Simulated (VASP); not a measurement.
# SrBe3 (Pm-3m) in VASP: a series of runs

Runs on SrBe3. Level: PBEsol. Tasks: single point.

All numbers are computed with VASP 6.6.1; they aren't measurements. Logs are shortened: lines on timing, memory, paths and dates and some standing lists are left out, and cuts for length are marked.

## (1) The cell of the first run

The structure is cubic, space group Pm-3m (No. 221). Conventional cell: a = 4.202 Å, b = 4.202 Å, c = 4.202 Å, α = 90.00°, β = 90.00°, γ = 90.00°. Within 3.9 Å of Sr (site symmetry m-3m) lie 12 Be at 2.97 Å. Within 3.9 Å of Be (site symmetry 4/mmm) lie 4 Sr at 2.97 Å and 8 Be at 2.97 Å.

## (2) Single point, PBEsol

INCAR

```
PREC = Accurate
ENCUT = 600
EDIFF = 1E-6
ISMEAR = 1
SIGMA = 0.05
LREAL = F
LASPH = T
NELM = 120
ALGO = Normal
ISIF = 2
LWAVE = F
LCHARG = F
GGA = PS
NBANDS = 16
GGA_COMPAT = F
```

KPOINTS

```
Automatic mesh
0
Gamma
  5 5 5
```

POSCAR

```
SrBe3
1.0
    4.2015780404      0.0000000000      0.0000000000
    0.0000000000      4.2015780404      0.0000000000
    0.0000000000      0.0000000000      4.2015780404
Sr Be
1 3
Direct
    0.0000000000      0.0000000000      0.0000000000
    0.0000000000      0.5000000000      0.5000000000
    0.5000000000      0.0000000000      0.5000000000
    0.5000000000      0.5000000000      0.0000000000
```

Potentials or basis: VASP PAW PBE potentials, release 64 (Sr_sv, Be).

Started as:

```
> cat potpaw_PBE.64/Sr_sv/POTCAR potpaw_PBE.64/Be/POTCAR > POTCAR
> mpirun -np 1 vasp_std > vasp.out
```

OUTCAR:

```text
PREC = Accurate
   ENCUT = 600
   EDIFF = 1E-6
   ISMEAR = 1
   LREAL = F
   LASPH = T
   NELM = 120
   ISIF = 2
   GGA = PS

 ion  position               nearest neighbor table
   1  0.000  0.000  0.000-   2 2.97   3 2.97   4 2.97   2 2.97   3 2.97   2 2.97   4 2.97   2 2.97
                             3 2.97   4 2.97   3 2.97   4 2.97
   2  0.000  0.500  0.500-   1 2.97   1 2.97   1 2.97   1 2.97
   3  0.500  0.000  0.500-   1 2.97   1 2.97   1 2.97   1 2.97
   4  0.500  0.500  0.000-   1 2.97   1 2.97   1 2.97   1 2.97

  LATTYP: Found a simple cubic cell.
 ALAT       =     4.2015780404

  Lattice vectors:

 A1 = (   4.2015780404,   0.0000000000,   0.0000000000)
 A2 = (   0.0000000000,   4.2015780404,   0.0000000000)
 A3 = (   0.0000000000,   0.0000000000,   4.2015780404)

Analysis of symmetry for initial positions (statically):
=====================================================================
 Subroutine PRICEL returns:
 Original cell was already a primitive cell.

 Routine SETGRP: Setting up the symmetry group for a
 simple cubic supercell.

 Subroutine GETGRP returns: Found 48 space group operations
 (whereof 48 operations were pure point group operations)
 out of a pool of 48 trial point group operations.

The static configuration has the point symmetry O_h .

Analysis of symmetry for dynamics (positions and initial velocities):
=====================================================================
 Subroutine PRICEL returns:
 Original cell was already a primitive cell.

 Routine SETGRP: Setting up the symmetry group for a
 simple cubic supercell.

 Subroutine GETGRP returns: Found 48 space group operations
 (whereof 48 operations were pure point group operations)
 out of a pool of 48 trial point group operations.

The dynamic configuration has the point symmetry O_h .

 Subroutine INISYM returns: Found 48 space group operations
 (whereof 48 operations are pure point group operations),
 and found     1 'primitive' translations

----------------------------------------------------------------------------------------

                                     Primitive cell

  volume of cell :      74.1715

  direct lattice vectors                    reciprocal lattice vectors
     4.201578040  0.000000000  0.000000000     0.238005814  0.000000000  0.000000000
     0.000000000  4.201578040  0.000000000     0.000000000  0.238005814  0.000000000
     0.000000000  0.000000000  4.201578040     0.000000000  0.000000000  0.238005814

  length of vectors
     4.201578040  4.201578040  4.201578040     0.238005814  0.238005814  0.238005814

  position of ions in fractional coordinates (direct lattice)
     0.000000000  0.000000000  0.000000000
     0.000000000  0.500000000  0.500000000
     0.500000000  0.000000000  0.500000000
     0.500000000  0.500000000  0.000000000

  ion indices of the primitive-cell ions
   primitive index   ion index
                 1           1
                 2           2
                 3           3
                 4           4

----------------------------------------------------------------------------------------

 KPOINTS: Automatic mesh

Automatic generation of k-mesh.
 Grid dimensions read from file:
 generate k-points for:    5    5    5

 Generating k-lattice:

  Cartesian coordinates                     Fractional coordinates (reciprocal lattice)
     0.047601163  0.000000000  0.000000000     0.200000000  0.000000000  0.000000000
     0.000000000  0.047601163  0.000000000     0.000000000  0.200000000  0.000000000
     0.000000000  0.000000000  0.047601163     0.000000000  0.000000000  0.200000000

  Length of vectors
     0.047601163  0.047601163  0.047601163

  Shift w.r.t. Gamma in fractional coordinates (k-lattice)
     0.000000000  0.000000000  0.000000000

 Subroutine IBZKPT returns following result:
 ===========================================

 Found     10 irreducible k-points:

 Following reciprocal coordinates:
            Coordinates               Weight
  0.000000  0.000000  0.000000      1.000000
  0.200000  0.000000  0.000000      6.000000
  0.400000  0.000000  0.000000      6.000000
  0.200000  0.200000  0.000000     12.000000
  0.400000  0.200000  0.000000     24.000000
  0.400000  0.400000  0.000000     12.000000
  0.200000  0.200000  0.200000      8.000000
  0.400000  0.200000  0.200000     24.000000
  0.400000  0.400000  0.200000     24.000000
  0.400000  0.400000  0.400000      8.000000
   k-points           NKPTS =     10   k-points in BZ     NKDIM =     10   number of bands    NBANDS=     16
   number of dos      NEDOS =    301   number of ions     NIONS =      4
   total plane-waves  NPLWV =  46656
   dimension x,y,z NGX =    36 NGY =   36 NGZ =   36
   dimension x,y,z NGXF=    72 NGYF=   72 NGZF=   72
   ions per type =               1   3
   NGX,Y,Z   is equivalent  to a cutoff of  14.24, 14.24, 14.24 a.u.
   NGXF,Y,Z  is equivalent  to a cutoff of  28.49, 28.49, 28.49 a.u.
 SYSTEM =  unknown system
   PREC   = accura    normal or accurate (medium, high low for compatibility)
   ISTART =      0    job   : 0-new  1-cont  2-samecut
   ICHARG =      2    charge: 1-file 2-atom 10-const
   ISPIN  =      1    spin polarized calculation?
   LNONCOLLINEAR =      F non collinear calculations
   LSORBIT =      F    spin-orbit coupling
   LASPH  =      T    aspherical Exc in radial PAW
   ENCUT  =  600.0 eV  44.10 Ry    6.64 a.u.   8.39  8.39  8.39*2*pi/ulx,y,z
   NELM   =    120;   NELMIN=  2; NELMDL= -5     # of ELM steps
   EDIFF  = 0.1E-05   stopping-criterion for ELM
   LREAL  =      F    real-space projection
[... 7 lines left out ...]
   TEBEG  =    0.0;   TEEND  =   0.0 temperature during run
   PSTRESS=    0.0 pullay stress
   NELECT =      16.0000    total number of electrons
   NUPDOWN=      -1.0000    fix difference up-down
   EMIN   =  10.00;   EMAX   =-10.00  energy-range for DOS
   EFERMI =   0.00;   METHOD = LEGACY
   ISMEAR =     1;   SIGMA  =   0.05  broadening in eV -4-tet -1-fermi 0-gaus
   EFERMI_NEDOS =   21; number of points for ismear=-14 and -15
   IALGO  =     38    algorithm
   IMIX   =      4    mixing-type and parameters
     AMIX     =   0.40;   BMIX     =  1.00
     AMIX_MAG =   1.60;   BMIX_MAG =  1.00
  volume/ion in A,a.u.               =      18.54       125.13
  Fermi-wavevector in a.u.,A,eV,Ry     =   0.981829  1.855387 13.115848  0.963988
  Thomas-Fermi vector in A             =   2.112865
   LORBIT       =      0    0 simple, 1 ext, 2 COOP (PROOUT), +10 PAW based schemes
   GGA     = PS    functional components
   LHFCALC =     F    Hartree Fock is set to
   AEXX    =    0.0000 exact exchange contribution
   IVDW    =     0    specifies the selected vdW correction
   LEPSILON=     F    determine dielectric tensor
   LRPA    =     F    only Hartree local field effects (RPA)
 non-spin polarized calculation
 Methfessel and Paxton  Order N= 1 SIGMA  =   0.05
  energy-cutoff  :      600.00
  volume of cell :       74.17
 maximum number of plane-waves:      2517
 NGX is ok and might be reduce to    36
   NGX = 17   NGY = 17   NGZ = 17

 number of electron      16.0000000 magnetization

 Free energy of the ion-electron system (eV)
  ---------------------------------------------------
  ext. energy  EPLUGINS =         0.00000000
  ---------------------------------------------------
  free energy    TOTEN  =        -9.48177158 eV

  energy without entropy =       -9.48068203  energy(sigma->0) =       -9.48140839

 E-fermi :   2.6214     XC(G=0):  -9.0858

 val. band max:        2.5947584353   @ k =   0.4000   0.4000   0.4000
 cond. band min:       2.6307088019   @ k =   0.4000   0.2000   0.0000
 fundamental gap:      0.0359503666
 Fermi energy:         2.6214494559

 k-point     1 :       0.0000    0.0000    0.0000
  band No.  band energies     occupation
      1     -31.4295      2.00000
      2     -13.5979      2.00000
      3     -13.5979      2.00000
      4     -13.5979      2.00000
      5      -3.7436      2.00000
      6       2.2689      2.00000
[... 8 lines left out ...]
     15       7.5223      0.00000
     16       7.5223      0.00000

 k-point     2 :       0.2000    0.0000    0.0000
  band No.  band energies     occupation
      1     -31.4267      2.00000
      2     -13.6713      2.00000
      3     -13.5891      2.00000
      4     -13.5891      2.00000
      5      -3.3719      2.00000
      6       0.8618      2.00000
[... 8 lines left out ...]
     15       9.1307      0.00000
     16       9.7266      0.00000

 k-point     3 :       0.4000    0.0000    0.0000
  band No.  band energies     occupation
      1     -31.4222      2.00000
      2     -13.7863      2.00000
      3     -13.5748      2.00000
      4     -13.5748      2.00000
      5      -2.3585      2.00000
      6      -0.8825      2.00000
[... 8 lines left out ...]
     15       8.3051      0.00000
     16       8.9980      0.00000

 k-point     4 :       0.2000    0.2000    0.0000
  band No.  band energies     occupation
      1     -31.4239      2.00000
      2     -13.6642      2.00000
      3     -13.6594      2.00000
      4     -13.5805      2.00000
      5      -3.0193      2.00000
      6       0.9834      2.00000
[... 8 lines left out ...]
     15       8.7502      0.00000
     16       9.1167      0.00000

 k-point     5 :       0.4000    0.2000    0.0000
  band No.  band energies     occupation
      1     -31.4193      2.00000
      2     -13.7757      2.00000
      3     -13.6463      2.00000
      4     -13.5667      2.00000
      5      -2.0750      2.00000
      6      -0.6436      2.00000
[... 8 lines left out ...]
     15       7.8543      0.00000
     16       9.3930      0.00000

 k-point     6 :       0.4000    0.4000    0.0000
  band No.  band energies     occupation
      1     -31.4148      2.00000
      2     -13.7593      2.00000
      3     -13.7576      2.00000
      4     -13.5534      2.00000
      5      -1.4797      2.00000
      6      -0.1397      2.00000
[... 8 lines left out ...]
     15       8.2758      0.00000
     16       9.4467      0.00000

 k-point     7 :       0.2000    0.2000    0.2000
  band No.  band energies     occupation
      1     -31.4211      2.00000
      2     -13.6569      2.00000
      3     -13.6505      2.00000
      4     -13.6505      2.00000
      5      -2.6861      2.00000
      6       1.2213      2.00000
[... 8 lines left out ...]
     15       8.5875      0.00000
     16       9.5076      0.00000

 k-point     8 :       0.4000    0.2000    0.2000
  band No.  band energies     occupation
      1     -31.4165      2.00000
      2     -13.7657      2.00000
      3     -13.6394      2.00000
      4     -13.6361      2.00000
      5      -1.8126      2.00000
      6      -0.3551      2.00000
[... 8 lines left out ...]
     15       9.2431      0.00000
     16       9.3903      0.00000

 k-point     9 :       0.4000    0.4000    0.2000
  band No.  band energies     occupation
      1     -31.4119      2.00000
      2     -13.7500      2.00000
      3     -13.7485      2.00000
      4     -13.6238      2.00000
      5      -1.2268      2.00000
      6       0.2242      2.00000
[... 8 lines left out ...]
     15       9.0022      0.00000
     16       9.6806      0.00000

 k-point    10 :       0.4000    0.4000    0.4000
  band No.  band energies     occupation
      1     -31.4073      2.00000
      2     -13.7355      2.00000
      3     -13.7337      2.00000
      4     -13.7337      2.00000
      5      -0.5736      2.00000
      6       0.6545      2.00000
[... 8 lines left out ...]
     15      10.1925      0.00000
     16      10.4013      0.00000

------------------------ aborting loop because EDIFF is reached ----------------------------------------

  FORCE on cell =-STRESS in cart. coord.  units (eV):
  Direction    XX          YY          ZZ          XY          YZ          ZX
  --------------------------------------------------------------------------------------
  -------------------------------------------------------------------------------------
  Total        0.0396072      0.0396072      0.0396072     -0.0000000     -0.0000000      0.0000000
  in kB        0.8555548      0.8555548      0.8555548     -0.0000000     -0.0000000      0.0000000
  external PRESSURE =       0.8555548 kB  Pullay stress =       0.0000000 kB

 VOLUME and BASIS-vectors are now :
 -----------------------------------------------------------------------------
  energy-cutoff  :      600.00
  volume of cell :       74.17
      direct lattice vectors                 reciprocal lattice vectors
     4.201578040  0.000000000  0.000000000     0.238005814  0.000000000  0.000000000
     0.000000000  4.201578040  0.000000000     0.000000000  0.238005814  0.000000000
     0.000000000  0.000000000  4.201578040     0.000000000  0.000000000  0.238005814

 POSITION                                       TOTAL-FORCE (eV/Angst)
 -----------------------------------------------------------------------------------
      0.00000      0.00000      0.00000         0.000000      0.000000      0.000000
      0.00000      2.10079      2.10079         0.000000      0.000000      0.000000
      2.10079      0.00000      2.10079         0.000000      0.000000      0.000000
      2.10079      2.10079      0.00000         0.000000      0.000000      0.000000
 -----------------------------------------------------------------------------------
    total drift:                                0.000000     -0.000000     -0.000000

  FREE ENERGIE OF THE ION-ELECTRON SYSTEM (eV)
  ---------------------------------------------------
  free  energy   TOTEN  =        -9.4817715776 eV

  energy  without entropy=       -9.4806820265  energy(sigma->0) =       -9.48140839
```

Run time: 14 s. Hardware: 1 thread of Intel Xeon 8481C, shared host; peak memory 0.2 GiB.

Results:

* Free energy: -9.4818 eV
* Pressure: 0.1 GPa
* Band gap on the k mesh: zero (bands 8 and 9 overlap by 0.46 eV)

Levels at points of the mesh, in eV from the Fermi level:
```
           k point  band 3  band 4  band 5  band 6  band 7  band 8  band 9  band 10  band 11  band 12
(0.00, 0.00, 0.00)  -16.22  -16.22   -6.37   -0.35   -0.35    0.30    0.30     0.30     4.73     4.73
```

Caveat: the PAW data sets were made with another functional, which shifts forces and pressure a little.

## (3) Single point, PBEsol

INCAR

```
SYSTEM = SrBe3
PREC = Accurate ; ENCUT = 600
EDIFF = 1E-6 ; ISMEAR = 1
SIGMA = 0.05 ; LREAL = .False.
LASPH = .True. ; NELM = 120
ALGO = Normal ; ISIF = 2
LWAVE = .False. ; LCHARG = .False.
GGA = PS ; NBANDS = 16
GGA_COMPAT = .False.
```

KPOINTS

```
regular mesh
0
Gamma
  5 5 5
  0 0 0
```

POSCAR is that of step 2.

Potentials or basis: VASP PAW PBE potentials, release 64 (Sr_sv, Be).

Started as:

```
> cat potpaw_PBE.64/Sr_sv/POTCAR potpaw_PBE.64/Be/POTCAR > POTCAR
> mpirun -np 1 vasp_std > vasp.out
```

Wall time 16 s (1 thread of Intel Xeon (Emerald Rapids), shared host); peak memory 0.2 GiB.

The run converged. Its results:

* Free energy: -9.4818 eV
* Pressure: 0.1 GPa
* Band gap on the k mesh: zero (bands 8 and 9 overlap by 0.46 eV)

Levels at points of the mesh, in eV from the Fermi level:
| k point | band 5 | band 6 | band 7 | band 8 | band 9 | band 10 |
| --- | --- | --- | --- | --- | --- | --- |
| (0.00, 0.00, 0.00) | -6.37 | -0.35 | -0.35 | 0.30 | 0.30 | 0.30 |

Caveat: the PAW data sets were made with another functional, which shifts forces and pressure a little.

The gap in the log of VASP goes by the Fermi energy; the results here count the filled bands.